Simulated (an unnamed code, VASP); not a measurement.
# AlPt3N: VASP beside the unnamed code

Wanted: the spread between two codes on one cell, functional and k mesh. The cell is generated by rule, not measured, and may not be a known phase. The cell is taken from a series of runs on this material, whose earlier steps may have relaxed, scaled, displaced or heated it; both programs get it as it stands.

Program: the unnamed code. Level of theory: plane waves, with VASP 6.6.1 beside it; LDA. Results are calculated unless marked as measured.

The structure was built from a prototype and need not be the compound's stable phase.

### Step 1. Set-up

It takes space group Pm-3m (No. 221, cubic). Conventional cell: a = 4.107 Å, b = 4.107 Å, c = 4.107 Å, α = 90.00°, β = 90.00°, γ = 90.00°. Al has 12 Pt at 2.90 Å nearest. Nearest to Pt lie 2 N at 2.05 Å. Nearest to N lie 6 Pt at 2.05 Å. Farther neighbours and most contacts between anions are not listed.

Structure file:

```cif
data_structure
_symmetry_space_group_name_H-M 'Pm-3m'
_symmetry_Int_Tables_number 221
_cell_length_a 4.1073
_cell_length_b 4.1073
_cell_length_c 4.1073
_cell_angle_alpha 90.000
_cell_angle_beta 90.000
_cell_angle_gamma 90.000
_cell_volume 69.29
loop_
_atom_site_label
_atom_site_type_symbol
_atom_site_symmetry_multiplicity
_atom_site_Wyckoff_symbol
_atom_site_fract_x
_atom_site_fract_y
_atom_site_fract_z
_atom_site_occupancy
Al1 Al 1 a 0.00000 0.00000 0.00000 1
Pt1 Pt 3 c 0.50000 0.50000 0.00000 1
N1 N 1 b 0.50000 0.50000 0.50000 1
```

### Step 2. The unnamed code: zone-centre phonons, LDA

The unnamed code runs on its default PAW (the set named soft_2) files.

Second derivatives magnify differences that forces hide, and they need a tight electronic threshold.

input.yaml

```yaml
crystal:
  lattice:
    - [4.1073061256, 0.0, 0.0]
    - [0.0, 4.1073061256, 0.0]
    - [0.0, 0.0, 4.1073061256]
  atoms:
    - { symbol: Al, position: [0.0, 0.0, 0.0] }
    - { symbol: Pt, position: [0.5, 0.5, 0.0] }
    - { symbol: Pt, position: [0.5, 0.0, 0.5] }
    - { symbol: Pt, position: [0.0, 0.5, 0.5] }
    - { symbol: "N", position: [0.5, 0.5, 0.5] }
kpoints:
  mp_grid: { grid: [8, 8, 8] }
hamiltonian:
  xc: lda
scf:
  occupations: { method: methfessel_paxton, width: 0.15 }
output:
  eigenvalues: true
phonons:
  method: dfpt
  qmesh: [2, 2, 2]
  temperatures: { t_max: 1000, t_step: 50 }
  qpath:
    path:
      - [[0.0, 0.0, 0.0], [0.0, 0.5, 0.0], [0.5, 0.5, 0.0], [0.0, 0.0, 0.0], [0.5, 0.5, 0.5], [0.0, 0.5, 0.0]]
      - [[0.5, 0.5, 0.5], [0.5, 0.5, 0.0]]
    npoints: 10
basis:
  ecutwfc: 360
```

On the command line:

```
$ dft run input.yaml --threads 8 --pin off --max-ram 14336MiB --backend cpu --events-out ev --progress --plain --runs-dir out
```

Numbers of over 12 decimals in the logs are rounded to 6 here.

The log of the run:

```text
Warning: basis.ecutwfc = 360 eV is below the records' recommended 420 eV, and the density's cutoff is lower with it unless basis.ecutrho_ratio is high enough to keep the records' density cutoff: compare with a run at a higher cutoff
Engine: dft, x86_64-unknown-linux-gnu
Pseudopotentials: kind: paw
Pseudopotential: Al, paw, valence charge 3, recommended cutoff 420 eV (normal), Al.paw
Pseudopotential: Pt, paw, valence charge 18, recommended cutoff 420 eV (normal), Pt.paw
Pseudopotential: N, paw, valence charge 5, recommended cutoff 420 eV (normal), N.paw
Functional definition: SPW92
  exchange = slater_x
  correlation = pw_c
Crystal: 5 atoms, lattice volume = 69.290 Å³
Basis set: ecut = 360 eV, 1045 PW (Γ), exchange–correlation on 54×54×54 points (8 copies of the dense FFT grid, shifted against one another)
Bands: 38, of which v1, the nominal top of the filled ones, is band 31 counted from 1 (30 counted from 0)
Symmetry: 48 space group operations
k-points: 35 of 512
Non-local potential: Al, projectors of the file, l = 0: 2, l = 1: 2, l = 2: 1
Non-local potential: Pt, projectors of the file, l = 0: 3, l = 1: 2, l = 2: 2, l = 3: 1
Non-local potential: N, projectors of the file, l = 0: 2, l = 1: 2, l = 2: 1
PAW form: soft (Blöchl's): semilocal exchange-correlation on the pseudo side does not see the compensation charge
PAW frozen core: Al, regenerated for the run's functional, and the local potential with it (the file was generated under x = pbe(κ = 0.804, μ = 0.219515), c = pbe(β = 0.066725))
PAW frozen core: Pt, regenerated for the run's functional, and the local potential with it (the file was generated under x = pbe(κ = 0.804, μ = 0.219515), c = pbe(β = 0.066725))
PAW frozen core: N, regenerated for the run's functional, and the local potential with it (the file was generated under x = pbe(κ = 0.804, μ = 0.219515), c = pbe(β = 0.066725))
PAW one-centre angular grid: Al, 110 points (default); XC on 64 Gauss nodes
PAW one-centre angular grid: Pt, 590 points (default); XC on 64 Gauss nodes
PAW one-centre angular grid: N, 110 points (default); XC on 64 Gauss nodes
Initial density: superposition of atomic densities (neutral atoms: chi_scale 0, normalization atom), corrected by the library's trained network
Initial wavefunctions: pseudopotential atomic-orbital guess
Functional: x = slater, c = lda
SCF iter   1: F=—  HF=-37620.126258 eV  |F-HF|=—  |Δ(HF+E_count)|=         —  Δρ=6.74e-3  dr2=4.47e-2  ethr=1.77e-3  ⟨swp⟩=5.5  Hψ=4925  notcnv=0
preconditioner: auto → Kerker (q_TF=auto, 2.678 Å⁻¹)  [metal: Δε(μ)=0.014 eV  Ē_g=8.603 eV  σ=0.150 eV  W_gap=0.08  n_scr=26 (ndim 8)  ℏωp=27.5 eV  f_vac=0.000  D(μ)=2.66/eV (n_scr^D=18)]
SCF iter   2: F=—  HF=-37620.120741 eV  |F-HF|=—  |Δ(HF+E_count)|=   5.52e-3  S|Δr|=    0.00e0  Δρ=3.90e-3  dr2=1.73e-2  ethr=7.21e-5  ⟨swp⟩=1.0  Hψ=1612  notcnv=0
SCF iter   3: F=—  HF=-37620.116332 eV  |F-HF|=—  |Δ(HF+E_count)|=   4.41e-3  S|Δr|=    0.00e0  Δρ=7.86e-4  dr2=1.02e-3  ethr=2.80e-5  ⟨swp⟩=2.0  Hψ=1610  notcnv=0
SCF iter   4: F=—  HF=-37620.115945 eV  |F-HF|=—  |Δ(HF+E_count)|=   3.87e-4  S|Δr|=    0.00e0  Δρ=2.01e-4  dr2=2.76e-5  ethr=1.64e-6  ⟨swp⟩=2.0  Hψ=1743  notcnv=0
SCF iter   5: F=—  HF=-37620.115936 eV  |F-HF|=—  |Δ(HF+E_count)|=   8.48e-6  S|Δr|=    0.00e0  Δρ=4.36e-5  dr2=1.27e-6  ethr=4.46e-8  ⟨swp⟩=2.0  Hψ=1742  notcnv=0
SCF iter   6: F=—  HF=-37620.115936 eV  |F-HF|=—  |Δ(HF+E_count)|=   1.93e-7  S|Δr|=    0.00e0  Δρ=1.02e-5  dr2=5.44e-8  ethr=2.04e-9  ⟨swp⟩=2.1  Hψ=1753  notcnv=0
SCF iter   7: F=—  HF=-37620.115936 eV  |F-HF|=—  |Δ(HF+E_count)|=   1.40e-8  S|Δr|=    0.00e0  Δρ=1.55e-6  dr2=1.19e-9  ethr=8.77e-11  ⟨swp⟩=2.3  Hψ=1909  notcnv=0
SCF iter   8: F=—  HF=-37620.115936 eV  |F-HF|=—  |Δ(HF+E_count)|=  1.31e-10  S|Δr|=    0.00e0  Δρ=2.78e-7  dr2=6.62e-11  ethr=1.92e-12  ⟨swp⟩=1.6  Hψ=1349  notcnv=0
SCF iter   9: F=-37620.115936 eV  HF=-37620.115936 eV  |F-HF|=0.00e0  |Δ(HF+E_count)|=    0.00e0  S|Δr|=    0.00e0  Δρ=6.17e-8  dr2=5.04e-12  ethr=1.00e-12  ⟨swp⟩=8.9  Hψ=5997  notcnv=0
SCF 1 converged in 9 iterations: F = -37620.115936 eV  dr2 = 5.04e-12
  greatest PAW one-centre occupation: 1.000 electrons in one spin orbital (limit 2), on the Pt atom at site 3 (counted from 0), in its partial waves of l = 0
Initial density: read from a saved state, or passed on in memory by an earlier SCF of this step, an earlier step, the calling program or the single point that the run made first
iter 1 solved again at ethr=1.03e-7 eV; its pass at ethr=3.10e-3 eV (dr2=6.41e-5 eV) is discarded
SCF iter   1: F=—  HF=-37620.115936 eV  |F-HF|=—  |Δ(HF+E_count)|=         —  Δρ=5.99e-7  dr2=2.06e-10  ethr=1.03e-7  ⟨swp⟩=3.0  Hψ=7847  notcnv=0
eigensolver tolerance schedule: the retry pair's looser diagonalisation over-reported the residual by 311042.58 of it (diagonalisation noise at an unbounded share of the residual, at the tolerance the schedule requests for it); recorded, not acted on — ethr = c·dr2/N_el stays at c = 1.0e-1
preconditioner: auto → Kerker (q_TF=auto, 2.678 Å⁻¹)  [metal: Δε(μ)=0.021 eV  Ē_g=8.567 eV  σ=0.150 eV  W_gap=0.12  n_scr=26 (ndim 8)  ℏωp=27.5 eV  f_vac=0.000  D(μ)=2.87/eV (n_scr^D=26)]
SCF iter   2: F=—  HF=-37620.115936 eV  |F-HF|=—  |Δ(HF+E_count)|=   5.37e-7  S|Δr|=    0.00e0  Δρ=3.08e-7  dr2=3.37e-11  ethr=1.00e-12  ⟨swp⟩=3.1  Hψ=3168  notcnv=0
SCF iter   3: F=—  HF=-37620.115936 eV  |F-HF|=—  |Δ(HF+E_count)|=  3.64e-11  S|Δr|=    0.00e0  Δρ=2.01e-7  dr2=1.39e-11  ethr=1.00e-12  ⟨swp⟩=3.3  Hψ=3151  notcnv=0
SCF iter   4: F=-37620.115936 eV  HF=-37620.115936 eV  |F-HF|=0.00e0  |Δ(HF+E_count)|=  1.46e-11  S|Δr|=    0.00e0  Δρ=2.10e-8  dr2=2.67e-13  ethr=1.00e-12  ⟨swp⟩=2.0  Hψ=2561  notcnv=0
SCF 2 converged in 4 iterations: F = -37620.115936 eV  dr2 = 2.67e-13
phonons: the bands overlap, so this run is a metal and interpolates without the dipole-dipole term. If the crystal is really an insulator or semiconductor, its LO-TO splitting is missing
NSCF: frozen V_eff on 35 k-points
NSCF: frozen V_eff on 125 k-points
DFPT response loops at q = (0, 0, 0) (fractional): preconditioner auto → Kerker (q_TF=auto, 2.678 Å⁻¹) (partly filled bands, converged f_vac=0.000); β = 1.00, the filter's whole step (`scf.mixing.beta` (0.50) is not read by the response loops under this deck's `scf.mixing.preconditioner`; to damp them name `kerker` or `kerker_dos`, under which they read `scf.mixing.beta`, and type it under 1.00, their step now; both keys bind the ground state too); Broyden in place of MSR1
NSCF: frozen V_eff on 250 k-points
DFPT response loops at q = (0, 0, -0.5) (fractional): mixed as the last ones told, above
NSCF: frozen V_eff on 250 k-points
DFPT response loops at q = (0, -0.5, -0.5) (fractional): mixed as the last ones told, above
NSCF: frozen V_eff on 250 k-points
DFPT response loops at q = (-0.5, -0.5, -0.5) (fractional): mixed as the last ones told, above
SCF converged after 9 iterations
Stability not checked: this state was not tested for a lower state beside it, because cold or Methfessel-Paxton smearing, or corrected tetrahedra, fill the levels in a way that the test cannot read (fill_not_monotonic; see scf.lower_state_search)
Free energy (F): -37620.115936 eV
Harris-Foulkes:  -37620.115936 eV  (|F-HF|=0.00e0)
Internal energy: -37620.112767 eV  (E = F + TS)
E sigma→0 (E₀):  -37620.115144 eV
Entropy (-TS):   -0.003170 eV (-0.634 meV/atom)
Fermi energy:    18.482718 eV
--- Per-component energies (eV) ---
  E_band       = -598.122889
  E_kinetic    = 2077.920895
  E_local      = -6471.355015  (includes V_loc(G=0)·N_el)
  E_nonlocal   = 680.518874
  E_hartree    = 2519.380448
  E_xc         = -880.285825
  E_vxc        = -1014.118682  (∫ρ·V_xc dr)
  E_paw        = -28095.514123  (= ΣΔE_a)
  E_vpaw       = -909.851531  (= ΣTr[D̂ρ^β])
  E_aug_tail   = 0.001583  (compensation charges beyond the density's cutoff)
  E_ewald      = -7452.306973
  E_core_change = 1.527369  (= ΣΔE_core)
  E_smearing   = -0.003170  (= −TS)
  E_closure    = -0.000000  (closes the sum)
  Σ components = -37620.115936   (vs F -37620.115936, Δ=0.00e0)
--- Band table (eV; the first three rows and the last of 35) ---
  k-point 0: bands = [... 27 lower, 17.6905, 17.7384, 17.7384, 17.7384, 19.1396, 19.1396, 19.1396, 20.2313, ... 3 higher]
  k-point 1: bands = [... 27 lower, 17.5444, 17.6331, 17.6331, 17.7386, 18.8372, 19.4923, 19.4923, 20.3509, ... 3 higher]
  k-point 2: bands = [... 27 lower, 17.1249, 17.4279, 17.4279, 17.7395, 18.9017, 20.2884, 20.3661, 20.3661, ... 3 higher]
  k-point 34: bands = [... 27 lower, 16.1417, 17.5050, 17.5050, 17.5050, 19.3510, 19.3510, 19.3510, 20.0155, ... 3 higher]
--- Phonons (Γ-DFPT): 4 representative perturbations + reference (Σ response iterations 14) ---
  ASR residual: 3.269e-5 → 0.000e0 eV/Å²; symmetrization residual: 6.824e-6 eV/Å²
  ASR residual per site (eV/Å²): 1.51e-5 3.27e-5 3.27e-5 3.27e-5 8.94e-6
  Γ frequencies (cm⁻¹): -139.80 -139.80 -139.80 -104.87 -104.87 -104.87 0.00 0.00 0.00 56.64 56.64 56.64 346.88 346.88 346.88
--- Phonons (arbitrary-q DFPT): 4 irreducible q on the 2×2×2 mesh ---
  q = [0.0000, 0.0000, 0.0000] (star 1, of the zone-centre solve; hermiticity 7.24e-7, symmetrization 5.53e-13): -139.80 -139.80 -139.80 -104.87 -104.87 -104.87 0.00 0.00 0.00 56.64 56.64 56.64 346.88 346.88 346.88
  q = [0.0000, 0.0000, -0.5000] (star 3, 9 solved perturbations in 975 linear systems a pass and spin channel, the states on 125 of 512 k-point pairs; hermiticity 6.82e-7, symmetrization 6.69e-13): -115.26 -115.26 -89.89 -67.95 -67.95 -43.11 -43.11 49.81 76.66 76.66 152.92 176.60 368.56 368.56 586.58
  q = [0.0000, -0.5000, -0.5000] (star 3, 9 solved perturbations in 975 linear systems a pass and spin channel, the states on 125 of 512 k-point pairs; hermiticity 7.43e-7, symmetrization 5.26e-14): -86.43 -77.65 -77.65 -71.86 -64.03 -64.03 85.43 102.91 104.09 104.09 137.19 180.13 383.95 566.30 566.30
  q = [-0.5000, -0.5000, -0.5000] (star 1, 4 solved perturbations in 350 linear systems a pass and spin channel, the states on 125 of 512 k-point pairs; hermiticity 1.89e-7, symmetrization 8.01e-13): -69.29 -69.29 -69.29 44.37 44.37 44.37 83.58 83.58 83.58 136.35 136.35 211.70 565.91 565.91 565.91
  sum rule: each row above includes the acoustic sum rule's correction from the zone centre's row sums; it moved no ω² by more than (0.42 cm⁻¹)²
  mesh force constants: q→R imaginary residual 3.80e-18; ASR residual 3.269e-5 → 0.000e0 eV/Å²; symmetrization residual 1.243e-14 eV/Å²
  interpolated dispersion: 62 rows × 15 modes
  density of states and harmonic sums: on the 16×16×16 q-mesh, interpolated from the force constants of a 2×2×2 supercell (no non-analytic term)
  largest difference from the sums on the solved wave vectors: F 2.30e-1 eV, S 3.22e-4 and C_V 9.29e-5 eV/K
  zero-point energy: 0.128277 eV/cell   skipped modes (ω ≤ 0): 881, of them read as no rigid motion or as one in doubt: 878 (5.299e0 modes/cell left out, lowest -139.80 cm⁻¹)   left out of the sums: 3.53e-1 of the cell's modes: C_V's classical limit lies that fraction below 3 k_B per atom; for a crystal, a wire or a layer, F and S can be off by more, and a phonons.interpolated_qmesh denser along its periods is the remedy for the sampling
```

Run time: 2 min. Hardware: 8 threads of Intel Xeon Platinum 8259CL at 2.50GHz (Skylake/Cascade Lake), shared host; peak memory 1.1 GiB.

(Part 1 of 3 ends here.)

[Lines on the potential files, build, host, timing and source positions are cut from VASP's logs without a mark.]

[Logs are printed without paths, hosts, clocks, repeated set-up lines and the standing remarks that a program may print on its own settings, such as how far it seeks lower states.]

[Hosts, paths, dates, database ids (printed as entryN), source tags and the programs' standing remarks are cut or masked in the printed files.]

[VASP runs that did not converge can be left out without a line of their own.]
